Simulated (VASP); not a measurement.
These are r2SCAN meta-GGA, VASP's PBE PAW potentials (set 64) (plane waves; VASP 6.6.1) values and carry that method's errors.

The input files of a VASP run:

### POSCAR
```
TlCl
3.8364690
  1.0000000624   0.0000000000   0.0000000000
  0.0000000000   1.0000000624   0.0000000000
  0.0000000000   0.0000000000   1.0000000624
Tl Cl
1 1
Cart
  0.0000000000   0.0000000000   0.0000000000
  0.5000000312   0.5000000312   0.5000000312
```

INCAR:
```
ALGO  =  Normal
EDIFF  =  1E-7
ENCUT  =  520
ISIF  =  2
ISMEAR  =  0
LASPH  =  .TRUE.
LCHARG  =  .FALSE.
LMAXMIX  =  4
LMIXTAU  =  .TRUE.
LREAL  =  .FALSE.
LWAVE  =  .FALSE.
METAGGA  =  R2SCAN
NELM  =  100
PREC  =  Accurate
SIGMA  =  0.05
SYSTEM  =  TlCl
```

File KPOINTS:
```
Automatic mesh
0
Gamma
7 7 7
0 0 0
```

POTCAR, in this order: Tl_d Cl (PBE.64 set). Program: vasp_std.

The run wrote:

**OSZICAR**
```
       N       E                     dE             d eps       ncg     rms          rms(c)
DAV:   1     0.428169635753E+02    0.42817E+02   -0.10220E+04   584   0.128E+03
DAV:   2    -0.629125006284E+02   -0.10573E+03   -0.10228E+03   710   0.260E+02
DAV:   3    -0.672011476209E+02   -0.42886E+01   -0.42818E+01   614   0.482E+01
DAV:   4    -0.672314984850E+02   -0.30351E-01   -0.30349E-01   674   0.482E+00
DAV:   5    -0.672318917759E+02   -0.39329E-03   -0.39329E-03   650   0.541E-01    0.321E+00
DAV:   6    -0.613558967648E+02    0.58760E+01   -0.23813E+00   572   0.153E+01    0.377E+00
DAV:   7    -0.614158060183E+02   -0.59909E-01   -0.29600E-01   560   0.562E+00    0.171E+00
DAV:   8    -0.614538392968E+02   -0.38033E-01   -0.48250E-01   578   0.634E+00    0.863E-01
DAV:   9    -0.614809662096E+02   -0.27127E-01   -0.14143E-01   584   0.369E+00    0.727E-01
DAV:  10    -0.615360992786E+02   -0.55133E-01   -0.30109E-02   590   0.156E+00    0.191E-01
DAV:  11    -0.615346870177E+02    0.14123E-02   -0.39693E-02   572   0.239E+00    0.321E-01
DAV:  12    -0.615354582422E+02   -0.77122E-03   -0.20720E-03   608   0.266E-01    0.379E-01
DAV:  13    -0.615394623952E+02   -0.40042E-02   -0.28039E-04   572   0.180E-01    0.374E-01
DAV:  14    -0.615471205880E+02   -0.76582E-02   -0.32581E-03   560   0.703E-01    0.551E-01
DAV:  15    -0.615498623529E+02   -0.27418E-02   -0.60170E-04   590   0.279E-01    0.591E-01
DAV:  16    -0.615501376311E+02   -0.27528E-03   -0.85344E-05   596   0.945E-02    0.622E-01
DAV:  17    -0.615502456418E+02   -0.10801E-03   -0.99472E-06   596   0.373E-02    0.651E-01
DAV:  18    -0.615501727999E+02    0.72842E-04   -0.51317E-06   662   0.167E-02    0.625E-01
DAV:  19    -0.615501262941E+02    0.46506E-04   -0.39054E-06   578   0.158E-02    0.607E-01
DAV:  20    -0.615495086190E+02    0.61768E-03   -0.13315E-03   560   0.265E-01    0.212E-01
DAV:  21    -0.615494599195E+02    0.48700E-04   -0.30409E-04   560   0.136E-01    0.653E-02
DAV:  22    -0.615494680270E+02   -0.81075E-05   -0.21884E-05   596   0.428E-02    0.321E-02
DAV:  23    -0.615494714430E+02   -0.34161E-05   -0.42203E-06   560   0.193E-02    0.187E-02
DAV:  24    -0.615494768457E+02   -0.54027E-05   -0.43520E-06   560   0.264E-02    0.479E-03
DAV:  25    -0.615494770067E+02   -0.16099E-06   -0.53315E-07   584   0.797E-03    0.701E-04
DAV:  26    -0.615494771876E+02   -0.18087E-06   -0.13919E-07   540   0.374E-03    0.353E-04
DAV:  27    -0.615494771782E+02    0.93714E-08   -0.16573E-08   298   0.112E-03
   1 F= -.61549477E+02 E0= -.61549477E+02  d E =-.289634E-13
```

File OUTCAR:
```
------------------------ aborting loop because EDIFF is reached ----------------------------------------
  FORCE on cell =-STRESS in cart. coord.  units (eV):
  Direction    XX          YY          ZZ          XY          YZ          ZX
  --------------------------------------------------------------------------------------
  Total       -0.0122787     -0.0122787     -0.0122787     -0.0000000      0.0000000     -0.0000000
  in kB       -0.3483904     -0.3483904     -0.3483904     -0.0000000      0.0000000     -0.0000000
  external PRESSURE =      -0.3483904 kB  Pullay stress =       0.0000000 kB
  volume of cell :       56.47
      direct lattice vectors                 reciprocal lattice vectors
     3.836469239  0.000000000  0.000000000     0.260656332  0.000000000  0.000000000
     0.000000000  3.836469239  0.000000000     0.000000000  0.260656332  0.000000000
     0.000000000  0.000000000  3.836469239     0.000000000  0.000000000  0.260656332
 POSITION                                       TOTAL-FORCE (eV/Angst)
 -----------------------------------------------------------------------------------
      0.00000      0.00000      0.00000         0.000000      0.000000      0.000000
      1.91823      1.91823      1.91823         0.000000      0.000000      0.000000
 -----------------------------------------------------------------------------------
    total drift:                                0.000000      0.000000     -0.000000
  FREE ENERGIE OF THE ION-ELECTRON SYSTEM (eV)
  ---------------------------------------------------
  free  energy   TOTEN  =       -61.5494771782 eV

  energy  without entropy=      -61.5494771782  energy(sigma->0) =      -61.54947718
```
(Selected blocks of OUTCAR.)

The compound is TlCl in the CsCl type structure. It was relaxed first.
